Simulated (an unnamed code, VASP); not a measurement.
# Ir2Rh3 (Ir-Rh-Rh-Rh-Ir stack, (111) layers) in two plane-wave programs

Aim: how closely do two programs agree when they are given the same cell, functional and k mesh? Of the first pair: The structure shown is the start of the unnamed-code relaxation below; VASP solves that cell, so the two are compared at the walk's first step.

Main program and level: unnamed code; plane waves, with VASP 6.6.1 beside it; PBE.

### Step 1. The starting structure

The cell holds 5 atoms: 2 Ir and 3 Rh. Its edges and angles: a = 2.687 Å, b = 2.687 Å, c = 41.351 Å, α = 90.0°, β = 90.0°, γ = 120.0°. It derives from Ir2Rh3. Vacuum lies along c. The height across the vacuum is the one that the program set for its solve, not the one typed.

Structure file:

```cif
data_structure
_symmetry_space_group_name_H-M 'P 1'
_symmetry_Int_Tables_number 1
_cell_length_a 2.6870
_cell_length_b 2.6870
_cell_length_c 41.3514
_cell_angle_alpha 90.000
_cell_angle_beta 90.000
_cell_angle_gamma 120.000
_cell_volume 258.56
loop_
_atom_site_label
_atom_site_type_symbol
_atom_site_fract_x
_atom_site_fract_y
_atom_site_fract_z
_atom_site_occupancy
Ir1 Ir 0.00000 0.00000 0.13301 1
Ir2 Ir 0.33333 0.66667 0.34523 1
Rh3 Rh 0.33333 0.66667 0.18606 1
Rh4 Rh 0.66667 0.33333 0.23912 1
Rh5 Rh 0.00000 0.00000 0.29217 1
```

### Step 2. The unnamed code: relaxation, PBE

The unnamed code runs on its PAW soft_1 files.

The two programs are compared at the cell with which this relaxation starts, whose forces are those of its first step.

input.yaml

```yaml
crystal:
  lattice:
    - [2.68701, 0.0, 0.0]
    - [-1.3435, 2.32702, 0.0]
    - [0.0, 0.0, 19.77572]
  atoms:
    - { symbol: Ir, position: [0.0, 0.0, 0.27811877] }
    - { symbol: Rh, position: [0.33333333, 0.66666667, 0.38905938] }
    - { symbol: Rh, position: [0.66666667, 0.33333333, 0.5] }
    - { symbol: Rh, position: [0.0, 0.0, 0.61094062] }
    - { symbol: Ir, position: [0.33333333, 0.66666667, 0.72188123] }
  periodic: [true, true, false]
kpoints:
  mp_grid: { grid: [12, 12, 1] }
hamiltonian:
  xc: pbe
  pseudopotentials: { kind: paw, paw: { folder: soft_1 } }
scf:
  occupations: { method: gaussian, width: 0.1 }
output:
  forces: true
  stress: true
  eigenvalues: true
relax:
  adjacent_minimum: "off"
  f_tol: 0.005
  max_steps: 80
  cell: { stress_2d_tol: 0.02 }
```

On the command line:

```sh
dft run input.yaml --threads 4 --pin off --max-ram 12288MiB --backend cpu --events-out ev --progress --plain --runs-dir out
```

Numbers of over 12 decimals in the logs are rounded to 6 here.

What it wrote:

```text
Warning: crystal.periodic: the lattice vector that does not repeat stood 0.000° off the slab's normal, 19.776 Å along it as the deck builds it. The run solves the slab on a vector along the normal, 41.351 Å long, with every atom where it was (on the deck's vector they left 11.00 Å outside them, and the widest stretch free of ions among them is 2.19 Å). A fractional position that the run reports is one of the run's ce [...]
crystal.periodic: the lattice vector that does not repeat stood 0.000° off the slab's normal, 19.776 Å along it as the deck builds it. The run solves the slab on a vector along the normal, 41.351 Å long, with every atom where it was (on the deck's vector they left 11.00 Å outside them, and the widest stretch free of ions among them is 2.19 Å). A fractional position that the run reports is one of the run's cell, which [...]
Engine: dft, aarch64-unknown-linux-gnu
Pseudopotentials: kind: paw
Pseudopotential: Ir, paw, valence charge 17, recommended cutoff 420 eV (normal), soft_1/Ir.paw
Pseudopotential: Rh, paw, valence charge 17, recommended cutoff 420 eV (normal), soft_1/Rh.paw
Functional definition: PBE
  parameter kappa = 0.804
  parameter beta = 0.066725
  exchange = pbe_x(kappa = kappa, mu = beta*pi^2/3)
  correlation = pbe_c(beta = beta)
Crystal: 5 atoms, lattice volume = 258.559 Å³
Basis set: ecut = 420 eV, 5113 PW (Γ), exchange–correlation on 36×36×576 points (8 copies of the dense FFT grid, shifted against one another)
Bands: 51, of which v1, the nominal top of the filled ones, is band 43 counted from 1 (42 counted from 0)
Symmetry: 12 space group operations
Space group: P-3m1 (ITA 164), of the structure as read, at distance tolerance 6.4e-5 Å
k-points: 19 of 144
Non-local potential: Ir, projectors of the file, l = 0: 3, l = 1: 2, l = 2: 2, l = 3: 1
Non-local potential: Rh, projectors of the file, l = 0: 3, l = 1: 2, l = 2: 2, l = 3: 1
PAW form: soft (Blöchl's): semilocal exchange-correlation on the pseudo side does not see the compensation charge
PAW one-centre angular grid: Ir, 590 points (default); XC on 64 Gauss nodes
PAW one-centre angular grid: Rh, 590 points (default); XC on 64 Gauss nodes
Initial density: superposition of atomic densities (neutral atoms: chi_scale 0, normalization atom)
Initial wavefunctions: pseudopotential atomic-orbital guess
Functional: x = pbe(κ = 0.804, μ = 0.219515), c = pbe(β = 0.066725)
SCF iter   1: F=—  HF=-43083.400997 eV  |F-HF|=—  |Δ(HF+E_count)|=         —  Δρ=6.96e-2  dr2=3.81e1  ethr=3.10e-3  ⟨swp⟩=16.9  Hψ=7107  notcnv=0  defer=2
[...]
SCF iter   7: F=-43080.814342 eV  HF=-43080.814342 eV  |F-HF|=8.68e-8  |Δ(HF+E_count)|=   6.36e-7  Δρ=4.08e-6  dr2=7.38e-8  ethr=5.88e-10  ⟨swp⟩=7.9  Hψ=4025  notcnv=0
SCF 3 converged in 7 iterations: F = -43080.814342 eV  dr2 = 7.38e-8
relax step   3: F+E_penalty+E_count = -43080.81434233 eV  Δ(F+E_penalty+E_count) = -3.759e-3 eV  max|allowed force component| = 1.333e-2 eV/Å  Δτ_max = 0.0262 Å  P = +0.036 N/m  Ω = 257.358 Å³  energy of the carried Pulay correction = +2.256e-4 eV  fix = [c, alpha, beta]  reactions: c +0.000 N/m  (7 SCF iters, dr2 threshold 5.00e-7 eV, accepted)
[...]
relax step   4: F+E_penalty+E_count = -43080.81435034 eV  Δ(F+E_penalty+E_count) = -8.010e-6 eV  max|allowed force component| = 2.892e-4 eV/Å  Δτ_max = 0.0014 Å  P = -0.013 N/m  Ω = 257.400 Å³  energy of the carried Pulay correction = +2.176e-4 eV  fix = [c, alpha, beta]  reactions: c -0.000 N/m  (5 SCF iters, dr2 threshold 1.11e-8 eV, accepted)
[...]
relax step   5: F+E_penalty+E_count = -43080.81412165 eV  Δ(F+E_penalty+E_count) = +2.287e-4 eV  max|allowed force component| = 3.199e-4 eV/Å  Δτ_max = 0.0000 Å  P = -0.012 N/m  Ω = 257.400 Å³  fix = [c, alpha, beta]  reactions: c -0.000 N/m  stress off target by 1.18e-2 N/m on what of the cell is left free  SCF on the basis re-selected at this cell (its energy is not comparable with the rows above)  (7 SCF iters)
basis re-selected at this cell: Δ(F+E_penalty+E_count) = +2.287e-4 eV, ΔP = +0.001 N/m vs the last step (what re-selecting the basis moved, of the pressure what is left beyond the Pulay correction that the steps carried, after the strain that the cell walked since its last selection, with what the two solves' SCF thresholds leave and, on support functions, any second-order correction that the steps lacked; it is no m [...]
SCF converged after 7 iterations
Free energy (F): -43080.814122 eV
Harris-Foulkes:  -43080.814122 eV  (|F-HF|=1.06e-9)
Internal energy: -43080.785668 eV  (E = F + TS)
E sigma→0 (E₀):  -43080.799895 eV
Entropy (-TS):   -0.028453 eV (-5.691 meV/atom)
Fermi energy:    -5.530292 eV
--- Per-component energies (eV) ---
  E_band       = -2888.712132
  E_kinetic    = 2687.758029
  E_local      = -709806.044686  (includes V_loc(G=0)·N_el)
  E_nonlocal   = 1274.802094
  E_hartree    = 352826.141513
  E_xc         = -1063.445116
  E_vxc        = -1269.709829  (∫ρ·V_xc dr)
  E_paw        = -29340.142544  (= ΣΔE_a)
  E_vpaw       = -1427.801778  (= ΣTr[D̂ρ^β])
  E_aug_tail   = 0.000925  (compensation charges beyond the density's cutoff)
  E_ewald      = 340340.144116
  E_smearing   = -0.028453  (= −TS)
  E_closure    = 0.000000  (closes the sum)
  Σ components = -43080.814122   (vs F -43080.814122, Δ=0.00e0)
--- Forces (eV/Å), atoms counted from 1 ---
  atom   1  Ir     0.00000000    -0.00000000    -0.00031994
  atom   2  Rh     0.00000000    -0.00000000     0.00020587
  atom   3  Rh    -0.00000000    -0.00000000     0.00000000
  atom   4  Rh    -0.00000000     0.00000000    -0.00020587
  atom   5  Ir    -0.00000000     0.00000000     0.00031994
  max |Σ_I F_I| component: 5.78e-19 eV/Å
--- 2D stress c σ (N/m, compression-positive) ---
       -0.011765      -0.000000      -0.000000
       -0.000000      -0.011765       0.000000
       -0.000000       0.000000      -0.000000
  P = ½ c Tr σ = -0.0118 N/m
--- Band table (eV; the first three rows and the last of 19) ---
  k-point 0: bands = [... 39 lower, -6.5578, -6.5578, -6.4986, -6.4986, -5.8939, -5.8939, -5.7228, -5.1275, ... 4 higher]
  k-point 1: bands = [... 39 lower, -6.8142, -6.7647, -6.5272, -6.4435, -6.4306, -6.1995, -5.8879, -5.4003, ... 4 higher]
  k-point 2: bands = [... 39 lower, -7.4804, -7.2204, -6.9318, -6.8003, -6.4445, -6.0449, -5.8943, -5.1575, ... 4 higher]
  k-point 18: bands = [... 39 lower, -6.6462, -5.5122, -5.5122, -5.3137, -5.2020, -5.2020, 0.6068, 0.6068, ... 4 higher]
--- Relaxed structure (4 steps of the walk, 4 accepted, 1 SCFs on fresh bases) ---
  F+E_penalty+E_count = -43080.81412165 eV   max|allowed force component| = 3.199e-4 eV/Å   (the final SCF, on the basis selected at the relaxed cell)
  cell:  # Å, volume = 257.4000 Å³
    - [2.680980, -2.8802727724347266e-6, 0]
    - [-1.340488, 2.321799, 0]
    - [0, 0, 41.351444]
  atoms:
    - { symbol: Ir, position: [-3.700743401630842e-18, 1.9984014306768026e-17, 0.132120] }
    - { symbol: Rh, position: [0.333333, 0.666667, 0.185299] }
    - { symbol: Rh, position: [0.666667, 0.333333, 0.239118] }
    - { symbol: Rh, position: [-3.700743401630845e-18, 1.998401430676801e-17, 0.292937] }
    - { symbol: Ir, position: [0.333333, 0.666667, 0.346115] }
```

Elapsed: 23 s, on 4 threads of Arm Neoverse V2, shared host; peak memory 0.76 GiB.

Reading the cycles: dr2 is the Hartree energy of the density residual (eV), the measure of convergence; HF is the Harris–Foulkes estimate of the energy, which meets the free energy F at convergence.

### Step 3. VASP: single point, PBE, start cell, pair 1

The same cell, functional, mesh and smearing now go to VASP, with its own data sets.

Lines of VASP's logs that name or quote its potential files are left out.

INCAR

```
SYSTEM = Ir2Rh3
PREC = Accurate
ENCUT = 400
EDIFF = 1E-06
NELM = 120
ISMEAR = 0
SIGMA = 0.1
LREAL = .FALSE.
ALGO = Normal
GGA = PE
NBANDS = 39
LASPH = .TRUE.
LORBIT = 11
LWAVE = .FALSE.
LCHARG = .FALSE.
ISIF = 2
LDIPOL = .TRUE.
IDIPOL = 3
DIPOL = 0.5 0.5 0.239
LVHAR = .TRUE.
GGA_COMPAT = .FALSE.
NELMDL = -8
KPAR = 2
```

POSCAR

```
Ir2Rh3
1.0
    2.6870110000     -0.0000030000      0.0000000000
   -1.3435030000      2.3270210000      0.0000000000
    0.0000000000      0.0000000000     41.3514440000
Ir Rh
2 3
Direct
    0.0000001049      0.0000000525      0.1330062138
    0.3333334383      0.6666667191      0.3452290808
    0.3333334383      0.6666667191      0.1860619184
    0.6666667716      0.3333333858      0.2391176473
    0.0000001049      0.0000000525      0.2921733761
```

KPOINTS

```
Automatic mesh
0
Gamma
12 12 1
0 0 0
```

The projector-augmented-wave data sets are Ir and Rh_pv (PBE family, release 64).

On the command line:

```sh
mpirun -np 2 vasp_std
```

What it wrote:

```text
[banner, memory and clock lines left out]
running    2 mpi-ranks, on    1 nodes
 distrk:  each k-point on    1 cores,    2 groups
 distr:  one band on    1 cores,    1 groups

 POSCAR found type information on POSCAR IrRh
 POSCAR found :  2 types and       5 ions
 LDA part: xc-table for (Slater+PW92), standard interpolation
 POSCAR, INCAR and KPOINTS ok, starting setup
 FFT: planning ... GRIDC
 FFT: planning ... GRID_SOFT
 FFT: planning ... GRID
 WAVECAR not read
 entering main loop
       N       E                     dE             d eps       ncg     rms          rms(c)
DAV:   1     0.497285367979E+03    0.49729E+03   -0.31809E+04  1962   0.115E+03
DAV:   2    -0.146883904678E+02   -0.51197E+03   -0.49039E+03  1616   0.387E+02
DAV:   3    -0.400664095875E+02   -0.25378E+02   -0.21975E+02  1731   0.799E+01
DAV:   4    -0.409986853829E+02   -0.93228E+00   -0.90777E+00  1739   0.156E+01
DAV:   5    -0.410314270959E+02   -0.32742E-01   -0.32591E-01  1962   0.252E+00
DAV:   6    -0.410322305827E+02   -0.80349E-03   -0.80344E-03  1873   0.410E-01
DAV:   7    -0.410322553928E+02   -0.24810E-04   -0.24810E-04  2008   0.650E-02
DAV:   8    -0.410322560917E+02   -0.69892E-06   -0.69891E-06  1346   0.102E-02    0.253E+01
DAV:   9    -0.524522684713E+02   -0.11420E+02   -0.61892E+01  2103   0.639E+01    0.382E+01
DAV:  10    -0.382852534739E+02    0.14167E+02   -0.36355E+01  2094   0.387E+01    0.948E+00
DAV:  11    -0.447569178789E+02   -0.64717E+01   -0.33180E+01  1923   0.461E+01    0.246E+01
DAV:  12    -0.393920678818E+02    0.53648E+01   -0.62748E+00  1639   0.225E+01    0.119E+01
DAV:  13    -0.379452009667E+02    0.14469E+01   -0.92127E+00  2138   0.181E+01    0.377E+00
DAV:  14    -0.378656567508E+02    0.79544E-01   -0.51824E-01  1656   0.471E+00    0.170E+00
[...]
DAV:  23    -0.378285180513E+02   -0.13689E-04   -0.21445E-06  1051   0.911E-03    0.490E-03
DAV:  24    -0.378285330621E+02   -0.15011E-04   -0.12061E-06  1011   0.402E-03    0.381E-03
DAV:  25    -0.378285361672E+02   -0.31051E-05   -0.20116E-07   930   0.367E-03    0.216E-03
DAV:  26    -0.378285435847E+02   -0.74175E-05   -0.10735E-06   946   0.246E-03    0.883E-04
DAV:  27    -0.378285446705E+02   -0.10858E-05   -0.54492E-08   930   0.136E-03    0.337E-04
DAV:  28    -0.378285458416E+02   -0.11711E-05   -0.23765E-08   832   0.662E-04    0.262E-04
DAV:  29    -0.378285474205E+02   -0.15789E-05   -0.41578E-08   881   0.655E-04    0.729E-04
DAV:  30    -0.378285480283E+02   -0.60783E-06   -0.17871E-08   902   0.785E-04
   1 F= -.37828548E+02 E0= -.37814784E+02  d E =-.275271E-01
```

Parts of OUTCAR (step 3):

```text
ion  position               nearest neighbor table
   1  0.000  0.000  0.133-   3 2.69   3 2.69   3 2.69
   2  0.333  0.667  0.345-   5 2.69   5 2.69   5 2.69
   3  0.333  0.667  0.186-   1 2.69   1 2.69   1 2.69   4 2.69   4 2.69   4 2.69
   4  0.667  0.333  0.239-   5 2.69   3 2.69   5 2.69   3 2.69   5 2.69   3 2.69
   5  0.000  0.000  0.292-   2 2.69   2 2.69   2 2.69   4 2.69   4 2.69   4 2.69

  LATTYP: Found a hexagonal cell.
 ALAT       =     2.6870110000
 C/A-ratio  =    15.3893839660

 Subroutine GETGRP returns: Found 12 space group operations
 (whereof  6 operations were pure point group operations)

The static configuration has the point symmetry C_3v.
 The point group associated with its full space group is D_3d.

 Found     19 irreducible k-points:

   k-points           NKPTS =     19   k-points in BZ     NKDIM =     19   number of bands    NBANDS=     39

   dimension x,y,z NGX =    18 NGY =   18 NGZ =  270
   dimension x,y,z NGXF=    36 NGYF=   36 NGZF=  540

   ENCUT  =  400.0 eV  29.40 Ry    5.42 a.u.   4.38  4.38 67.43*2*pi/ulx,y,z

   NELECT =      63.0000    total number of electrons

 k-points in reciprocal lattice and weights: Automatic mesh
   0.00000000  0.00000000  0.00000000       0.007
   0.08333333  0.00000000  0.00000000       0.042
   0.16666667  0.00000000  0.00000000       0.042
   0.25000000 -0.00000000  0.00000000       0.042
   0.33333333  0.00000000  0.00000000       0.042
   0.41666667  0.00000000  0.00000000       0.042
   0.50000000 -0.00000000  0.00000000       0.021
   0.08333333  0.08333333  0.00000000       0.042
   0.16666667  0.08333333  0.00000000       0.083
[...]
0.33333333  0.25000000  0.00000000       0.083
   0.33333333  0.33333333  0.00000000       0.014

 dipolmoment           0.000000      0.000000      0.000002 electrons x Angstroem

 average (electrostatic) potential at core
       1 -59.6004       2 -59.6003       3 -83.8241       4 -83.6726       5 -83.8240

 E-fermi :  -1.0278

 k-point     1 :       0.0000    0.0000    0.0000
  band No.  band energies     occupation
    ...
     31      -2.0292      2.00000
     32      -2.0292      2.00000
     33      -1.4146      2.00000
     34      -1.4146      2.00000
     35      -1.1705      1.95632
     36      -0.6409      0.00000
     37      -0.6409      0.00000
     38      -0.3982      0.00000
     39      -0.3762      0.00000

 k-point     2 :       0.0833    0.0000    0.0000
  band No.  band energies     occupation
    ...
     31      -2.0087      2.00000
     32      -1.9510      2.00000
     33      -1.9285      2.00000
     34      -1.6692      2.00000
     35      -1.4070      2.00000
     36      -0.8956      0.06145
     37      -0.6470      0.00000
     38      -0.3703      0.00000
     39       0.3874      0.00000

 k-point     3 :       0.1667    0.0000    0.0000
  band No.  band energies     occupation
    ...
     31      -2.4578      2.00000
     32      -2.3024      2.00000
     33      -1.9369      2.00000
     34      -1.5379      2.00000
     35      -1.4036      2.00000
     36      -0.6688      0.00000
     37      -0.3535      0.00000
     38      -0.0491      0.00000
     39       1.6553      0.00000

  Total       -0.5777390     -0.5777389      1.0039477      0.0000000      0.0000000      0.0000000
  in kB       -3.5799925     -3.5799916      6.2210190      0.0000002      0.0000000      0.0000000
  external PRESSURE =      -0.3129884 kB  Pullay stress =       0.0000000 kB

  energy-cutoff  :      400.00
  volume of cell :      258.56
      direct lattice vectors                 reciprocal lattice vectors
     2.687011000 -0.000003000  0.000000000     0.372160979  0.214866730  0.000000000
    -1.343503000  2.327021000  0.000000000     0.000000480  0.429734259  0.000000000
     0.000000000  0.000000000 41.351444000     0.000000000  0.000000000  0.024182952

 POSITION                                       TOTAL-FORCE (eV/Angst)
 -----------------------------------------------------------------------------------
      0.00000      0.00000      5.50000        -0.000000      0.000000     -0.059620
      0.00000      1.55135     14.27572         0.000000      0.000000      0.059620
      0.00000      1.55135      7.69393        -0.000000     -0.000000     -0.197515
      1.34351      0.77567      9.88786         0.000000      0.000000      0.000000
      0.00000      0.00000     12.08179         0.000000     -0.000000      0.197515
 -----------------------------------------------------------------------------------
    total drift:                               -0.000660     -0.000381      0.000456

  FREE ENERGIE OF THE ION-ELECTRON SYSTEM (eV)
  ---------------------------------------------------
  free  energy   TOTEN  =       -37.8285480283 eV

  energy  without entropy=      -37.8010209315  energy(sigma->0) =      -37.81478448

 vacuum level on the upper side and lower side of the slab         4.500         4.500

 total charge
# of ion       s       p       d       tot
------------------------------------------
    1        0.691   0.582   6.899   8.172
    2        0.691   0.582   6.899   8.172
    3        0.404   6.315   7.080  13.799
    4        0.416   6.304   7.076  13.797
    5        0.404   6.315   7.080  13.799
--------------------------------------------------
tot          2.607  20.097  35.035  57.739

[... 3 further parts left out ...]
```

The run ends at a pressure of -0.03 GPa, with forces up to 0.20 eV/Å.

### Step 4. Side by side

Known differences besides the potentials themselves: the unnamed code cuts the interaction across the vacuum, VASP repeats the sheet with a dipole correction (LDIPOL); the data sets hold 85 valence electrons in the unnamed code (on its PAW soft_1 files) and 63 in VASP; the cutoff is 420 eV in the unnamed code and 400 eV in VASP. Total energies have different zeros and are not compared.

Forces (eV/Å; atoms numbered as in POSCAR):

```tsv
atom	unnamed code x, y, z	VASP x, y, z
Ir1	0.000, 0.000, -0.044	0.000, 0.000, -0.060
Ir2	0.000, 0.000, 0.044	0.000, 0.000, 0.060
Rh3	0.000, 0.000, -0.211	0.000, 0.000, -0.198
Rh4	0.000, 0.000, 0.000	0.000, 0.000, 0.000
Rh5	0.000, 0.000, 0.211	0.000, 0.000, 0.198
```

The forces differ by 7.5 meV/Å r.m.s., which is 9.9 % of the r.m.s. force of 0.075 eV/Å (both taken over all components). Where the cell holds vacuum, a pressure given here is an average over it and none of the material.

### Step 5. The unnamed code: relaxation, PBE

This run makes the geometry at which the two programs are then compared.

The structure compared here is the end of the unnamed-code relaxation.

This is the run of step 2 again, met here at its other cell.

[end of part 1 of 2]

[Lines on the potential files, build, host, timing and source positions are cut from VASP's logs without a mark.]

[Logs are printed without paths, hosts, clocks, repeated set-up lines and the standing remarks that a program may print on its own settings, such as how far it seeks lower states.]

[Hosts, paths, dates, database ids (printed as entryN), source tags and the programs' standing remarks are cut or masked in the printed files.]

[VASP runs that did not converge can be left out without a line of their own.]
